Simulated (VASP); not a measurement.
# Si7Ge (an interface model) in VASP: single point with HSE06

Aim: the single point of Si7Ge (an interface model) with HSE06.

All numbers are computed with VASP 6.6.1; they aren't measurements. Logs are shortened: lines on timing, memory, paths and dates and some standing lists are left out, and cuts for length are marked.

**1. The cell of the first run**

The cell holds layers of an interface, 8 atoms: a = 3.842 Å, b = 3.842 Å, c = 10.948 Å, α = 90.00°, β = 90.00°, γ = 90.00°.

**2. Single point, HSE06**

POSCAR

```
Si7Ge
1.0
    2.7163950000      2.7163950000      0.0000000000
   -2.7163950000      2.7163950000      0.0000000000
    0.0000000000      0.0000000000     10.9477500000
Si Ge
7 1
Direct
    0.0000000000      0.0000000000      0.9993410000
    0.0000000000      0.0000000000      0.4947430000
    0.5000000000      0.0000000000      0.1227540000
    0.5000000000      0.0000000000      0.6187700000
    0.0000000000      0.5000000000      0.3707650000
    0.5000000000      0.5000000000      0.2467950000
    0.5000000000      0.5000000000      0.7421800000
    0.0000000000      0.5000000000      0.8707650000
```

INCAR.step1

```
  ALGO = Normal
  EDIFF = 1E-5
  ENCUT = 410
  GGA = PE
  GGA_COMPAT = F
  ISIF = 2
  ISMEAR = -1
  LASPH = T
  LREAL = F
  LWAVE = T
  NBANDS = 31
  NELM = 120
  PREC = Accurate
  SIGMA = 0.05
```

INCAR.step2

```
  ALGO = Normal
  EDIFF = 1E-6
  ENCUT = 410
  GGA = PE
  GGA_COMPAT = F
  HFSCREEN = 0.2079
  ISIF = 2
  ISMEAR = -1
  ISTART = 1
  LASPH = T
  LCHARG = T
  LELF = T
  LHFCALC = T
  LREAL = F
  LVHAR = T
  LWAVE = F
  NBANDS = 31
  NELM = 120
  PREC = Accurate
  PRECFOCK = Normal
  SIGMA = 0.05
```

KPOINTS

```
k-points
0
Gamma
  4 4 1
```

Potentials or basis: VASP PAW PBE potentials, release 64 (Si, Ge_d).

On the command line:

```
$ cat potpaw_PBE.64/Si/POTCAR potpaw_PBE.64/Ge_d/POTCAR > POTCAR
$ cp INCAR.step1 INCAR
$ mpirun -np 1 vasp_std > vasp.out
$ cp INCAR.step2 INCAR
$ mpirun -np 1 vasp_std > vasp.out
```

OUTCAR:

```text
EDIFF = 1E-6
   ENCUT = 410
   GGA = PE
   HFSCREEN = 0.2079
   ISIF = 2
   ISMEAR = -1
   ISTART = 1
   LASPH = T
   LHFCALC = T
   LREAL = F
   NELM = 120
   PREC = Accurate
   PRECFOCK = Normal

 ion  position               nearest neighbor table
   1  0.000  0.000  0.999-   3 2.35   3 2.35   8 2.38   8 2.38
   2  0.000  0.000  0.495-   5 2.35   5 2.35   4 2.35   4 2.35
   3  0.500  0.000  0.123-   1 2.35   1 2.35   6 2.35   6 2.35
   4  0.500  0.000  0.619-   7 2.35   7 2.35   2 2.35   2 2.35
   5  0.000  0.500  0.371-   6 2.35   6 2.35   2 2.35   2 2.35
   6  0.500  0.500  0.247-   5 2.35   5 2.35   3 2.35   3 2.35
   7  0.500  0.500  0.742-   4 2.35   4 2.35   8 2.38   8 2.38
   8  0.000  0.500  0.871-   1 2.38   1 2.38   7 2.38   7 2.38

  LATTYP: Found a simple tetragonal cell.
 ALAT       =     3.8415626498
 C/A-ratio  =     2.8498168579

  Lattice vectors:

 A1 = (   2.7163950000,   2.7163950000,   0.0000000000)
 A2 = (  -2.7163950000,   2.7163950000,   0.0000000000)
 A3 = (   0.0000000000,   0.0000000000,  10.9477500000)

Analysis of symmetry for initial positions (statically):
=====================================================================
 Subroutine PRICEL returns:
 Original cell was already a primitive cell.

 Routine SETGRP: Setting up the symmetry group for a
 simple tetragonal supercell.

 Subroutine GETGRP returns: Found  8 space group operations
 (whereof  4 operations were pure point group operations)
 out of a pool of 16 trial point group operations.

The static configuration has the point symmetry C_2v.
 The point group associated with its full space group is D_2d.

Analysis of symmetry for dynamics (positions and initial velocities):
=====================================================================
 Subroutine PRICEL returns:
 Original cell was already a primitive cell.

 Routine SETGRP: Setting up the symmetry group for a
 simple tetragonal supercell.

 Subroutine GETGRP returns: Found  8 space group operations
 (whereof  4 operations were pure point group operations)
 out of a pool of 16 trial point group operations.

The dynamic configuration has the point symmetry C_2v.
 The point group associated with its full space group is D_2d.

 Subroutine INISYM returns: Found  8 space group operations
 (whereof  4 operations are pure point group operations),
 and found     1 'primitive' translations

----------------------------------------------------------------------------------------

                                     Primitive cell

  volume of cell :     161.5626

  direct lattice vectors                    reciprocal lattice vectors
     2.716395000  2.716395000  0.000000000     0.184067487  0.184067487  0.000000000
    -2.716395000  2.716395000  0.000000000    -0.184067487  0.184067487  0.000000000
     0.000000000  0.000000000 10.947750000     0.000000000  0.000000000  0.091342970

  length of vectors
     3.841562650  3.841562650 10.947750000     0.260310736  0.260310736  0.091342970

  position of ions in fractional coordinates (direct lattice)
     0.000000000  0.000000000  0.999341000
     0.000000000  0.000000000  0.494743000
     0.500000000  0.000000000  0.122754000
     0.500000000  0.000000000  0.618770000
     0.000000000  0.500000000  0.370765000
     0.500000000  0.500000000  0.246795000
     0.500000000  0.500000000  0.742180000
     0.000000000  0.500000000  0.870765000

  ion indices of the primitive-cell ions
   primitive index   ion index
                 1           1
                 2           2
                 3           3
                 4           4
                 5           5
                 6           6
                 7           7
                 8           8

----------------------------------------------------------------------------------------

 KPOINTS: k-points

Automatic generation of k-mesh.
 Grid dimensions read from file:
 generate k-points for:    4    4    1

 Generating k-lattice:

  Cartesian coordinates                     Fractional coordinates (reciprocal lattice)
     0.046016872  0.046016872  0.000000000     0.250000000  0.000000000  0.000000000
    -0.046016872  0.046016872  0.000000000     0.000000000  0.250000000  0.000000000
     0.000000000  0.000000000  0.091342970     0.000000000  0.000000000  1.000000000

  Length of vectors
     0.065077684  0.065077684  0.091342970

  Shift w.r.t. Gamma in fractional coordinates (k-lattice)
     0.000000000  0.000000000  0.000000000

 Subroutine IBZKPT returns following result:
 ===========================================

 Found      6 irreducible k-points:

 Following reciprocal coordinates:
            Coordinates               Weight
  0.000000  0.000000  0.000000      1.000000
  0.250000  0.000000  0.000000      4.000000
  0.500000  0.000000  0.000000      2.000000
  0.250000  0.250000  0.000000      4.000000
  0.500000  0.250000  0.000000      4.000000
  0.500000  0.500000  0.000000      1.000000
   k-points           NKPTS =      6   k-points in BZ     NKDIM =     16   number of bands    NBANDS=     31
   number of dos      NEDOS =    301   number of ions     NIONS =      8
   total plane-waves  NPLWV =  56448
   dimension x,y,z NGX =    28 NGY =   28 NGZ =   72
   dimension x,y,z NGXF=    56 NGYF=   56 NGZF=  144
   ions per type =               7   1
   NGX,Y,Z   is equivalent  to a cutoff of  12.12, 12.12, 10.93 a.u.
   NGXF,Y,Z  is equivalent  to a cutoff of  24.23, 24.23, 21.87 a.u.
 SYSTEM =  unknown system
   PREC   = accura    normal or accurate (medium, high low for compatibility)
   ISTART =      1    job   : 0-new  1-cont  2-samecut
   ICHARG =      0    charge: 1-file 2-atom 10-const
   ISPIN  =      1    spin polarized calculation?
   LNONCOLLINEAR =      F non collinear calculations
   LSORBIT =      F    spin-orbit coupling
   LASPH  =      T    aspherical Exc in radial PAW
   ENCUT  =  410.0 eV  30.13 Ry    5.49 a.u.   6.34  6.34 18.07*2*pi/ulx,y,z
   NELM   =    120;   NELMIN=  2; NELMDL=  0     # of ELM steps
   EDIFF  = 0.1E-05   stopping-criterion for ELM
   LREAL  =      F    real-space projection
   EDIFFG = 0.1E-04   stopping-criterion for IOM
   NSW    =      0    number of steps for IOM
   IBRION =     -1    ionic relax: 0-MD 1-quasi-New 2-CG
   NFREE  =      0    steps in history (QN), initial steepest desc. (CG)
   ISIF   =      2    stress and relaxation
   ISYM   =      3    0-nonsym 1-usesym 2-fastsym
   POTIM  = 0.5000    time-step for ionic-motion
   TEBEG  =    0.0;   TEEND  =   0.0 temperature during run
   PSTRESS=    0.0 pullay stress
   NELECT =      42.0000    total number of electrons
   NUPDOWN=      -1.0000    fix difference up-down
   EMIN   =  10.00;   EMAX   =-10.00  energy-range for DOS
   EFERMI =   0.00;   METHOD = LEGACY
   ISMEAR =    -1;   SIGMA  =   0.05  broadening in eV -4-tet -1-fermi 0-gaus
   EFERMI_NEDOS =   21; number of points for ismear=-14 and -15
   IALGO  =     38    algorithm
   IMIX   =      1    mixing-type and parameters
     AMIX     =   0.40;   BMIX     =  1.00
     AMIX_MAG =   1.60;   BMIX_MAG =  1.00
  volume/ion in A,a.u.               =      20.20       136.28
  Fermi-wavevector in a.u.,A,eV,Ry     =   1.044827  1.974437 14.852981  1.091663
  Thomas-Fermi vector in A             =   2.179596
   LORBIT       =      0    0 simple, 1 ext, 2 COOP (PROOUT), +10 PAW based schemes
   GGA     = PE    functional components
   LHFCALC =     T    Hartree Fock is set to
   PRECFOCK=normal    Normal, Fast or Accurate (Low or Medium for compatibility)
   ENCUT4O =  -1.0   cutoff for four orbital integrals eV
   NKREDX  =     1    reduce k-point grid by
   NKREDY  =     1    reduce k-point grid by
   NKREDZ  =     1    reduce k-point grid by
   AEXX    =    0.2500 exact exchange contribution
   HFSCREEN=    0.2079 screening length (either q_TF or 0.3 A-1)
   HFSCREENC=   0.2079 screening length for correlation (either q_TF or 0.3 A-1)
   ENCUTFOCK=  -1.0 apply spherical cutoff to Coloumb kernel
   IVDW    =     0    specifies the selected vdW correction
   LEPSILON=     F    determine dielectric tensor
   LRPA    =     F    only Hartree local field effects (RPA)
 non-spin polarized calculation
  energy-cutoff  :      410.00
  volume of cell :      161.56
 maximum number of plane-waves:      3069
 NGX is ok and might be reduce to    28
  NGX = 20; NGY = 20; NGZ = 56

 number of electron      42.0000000 magnetization

 Free energy of the ion-electron system (eV)
  ---------------------------------------------------
  ext. energy  EPLUGINS =         0.00000000
  ---------------------------------------------------
  free energy    TOTEN  =       -48.95060987 eV

  energy without entropy =      -48.95060439  energy(sigma->0) =      -48.95060713

 E-fermi :   6.0081     XC(G=0):  -7.9219

 val. band max:        5.4536313907   @ k =   0.0000   0.0000   0.0000
 cond. band min:       6.5206896165   @ k =   0.5000   0.5000   0.0000
 fundamental gap:      1.0670582258
 Fermi energy:         6.0080692652

 k-point     1 :       0.0000    0.0000    0.0000
  band No.  band energies     occupation
      1     -21.7563      2.00000
      2     -21.7506      2.00000
      3     -21.7505      2.00000
      4     -21.7274      2.00000
      5     -21.7176      2.00000
      6      -8.0116      2.00000
[... 23 lines left out ...]
     30       9.3549      0.00000
     31       9.4844      0.00000

 k-point     2 :       0.2500    0.0000    0.0000
  band No.  band energies     occupation
      1     -21.7539      2.00000
      2     -21.7510      2.00000
      3     -21.7505      2.00000
      4     -21.7260      2.00000
      5     -21.7190      2.00000
      6      -7.4139      2.00000
[... 23 lines left out ...]
     30      10.4518      0.00000
     31      10.7871      0.00000

 k-point     3 :       0.5000    0.0000    0.0000
  band No.  band energies     occupation
      1     -21.7549      2.00000
      2     -21.7503      2.00000
      3     -21.7484      2.00000
      4     -21.7239      2.00000
      5     -21.7203      2.00000
      6      -5.9094      2.00000
[... 23 lines left out ...]
     30      11.1437      0.00000
     31      11.2386      0.00000

 k-point     4 :       0.2500    0.2500    0.0000
  band No.  band energies     occupation
      1     -21.7533      2.00000
      2     -21.7526      2.00000
      3     -21.7467      2.00000
      4     -21.7248      2.00000
      5     -21.7203      2.00000
      6      -6.8133      2.00000
[... 23 lines left out ...]
     30      11.3220      0.00000
     31      11.4251      0.00000

 k-point     5 :       0.5000    0.2500    0.0000
  band No.  band energies     occupation
      1     -21.7547      2.00000
      2     -21.7527      2.00000
      3     -21.7429      2.00000
      4     -21.7232      2.00000
      5     -21.7216      2.00000
      6      -5.2992      2.00000
[... 23 lines left out ...]
     30      12.1076      0.00000
     31      12.1549      0.00000

 k-point     6 :       0.5000    0.5000    0.0000
  band No.  band energies     occupation
      1     -21.7546      2.00000
      2     -21.7546      2.00000
      3     -21.7383      2.00000
      4     -21.7230      2.00000
      5     -21.7222      2.00000
      6      -3.8983      2.00000
[... 23 lines left out ...]
     30      11.2271      0.00000
     31      11.2373      0.00000

------------------------ aborting loop because EDIFF is reached ----------------------------------------

  FORCE on cell =-STRESS in cart. coord.  units (eV):
  Direction    XX          YY          ZZ          XY          YZ          ZX
  --------------------------------------------------------------------------------------
  -------------------------------------------------------------------------------------
  Total        1.7784407      1.7784407     -0.6699425     -0.0000000      0.0000000      0.0000000
  in kB       17.6363722     17.6363722     -6.6436603     -0.0000000      0.0000000      0.0000000
  external PRESSURE =       9.5430280 kB  Pullay stress =       0.0000000 kB

 VOLUME and BASIS-vectors are now :
 -----------------------------------------------------------------------------
  energy-cutoff  :      410.00
  volume of cell :      161.56
      direct lattice vectors                 reciprocal lattice vectors
     2.716395000  2.716395000  0.000000000     0.184067487  0.184067487  0.000000000
    -2.716395000  2.716395000  0.000000000    -0.184067487  0.184067487  0.000000000
     0.000000000  0.000000000 10.947750000     0.000000000  0.000000000  0.091342970

 POSITION                                       TOTAL-FORCE (eV/Angst)
 -----------------------------------------------------------------------------------
      0.00000      0.00000     10.94054        -0.000000      0.000000      0.019786
      0.00000      0.00000      5.41632         0.000000      0.000000      0.002967
      1.35820      1.35820      1.34388        -0.000000     -0.000000      0.004642
      1.35820      1.35820      6.77414        -0.000000     -0.000000     -0.004642
     -1.35820      1.35820      4.05904         0.000000     -0.000000     -0.000000
      0.00000      2.71639      2.70185        -0.000000     -0.000000     -0.002967
      0.00000      2.71639      8.12520        -0.000000     -0.000000     -0.019786
     -1.35820      1.35820      9.53292        -0.000000     -0.000000     -0.000000
 -----------------------------------------------------------------------------------
    total drift:                                0.000003     -0.000004      0.000098

  FREE ENERGIE OF THE ION-ELECTRON SYSTEM (eV)
  ---------------------------------------------------
  free  energy   TOTEN  =       -48.9506098720 eV

  energy  without entropy=      -48.9506043935  energy(sigma->0) =      -48.95060713
```

Wall time 5.9 min (1 thread of AMD EPYC 9R45 (Zen 5), shared host); peak memory 0.33 GiB.

Results:

```yaml
Free_energy: -48.9506 eV
Pressure: 1.0 GPa
Largest_force: 0.020 eV/Å
Band_gap_on_the_k_mesh: 1.07 eV, indirect (least direct gap 1.28 eV)
```

Forces on the atoms (eV/Å):
```
Si   0.000  0.000  0.020
Si   0.000  0.000  0.003
Si   0.000  0.000  0.005
Si   0.000  0.000 -0.005
Si   0.000  0.000  0.000
Si   0.000  0.000 -0.003
Si   0.000  0.000 -0.020
Ge   0.000  0.000  0.000
```

Caveat: the k points lie up to 0.57 Å⁻¹ apart; the PAW data sets were made with another functional, which shifts forces and pressure a little.
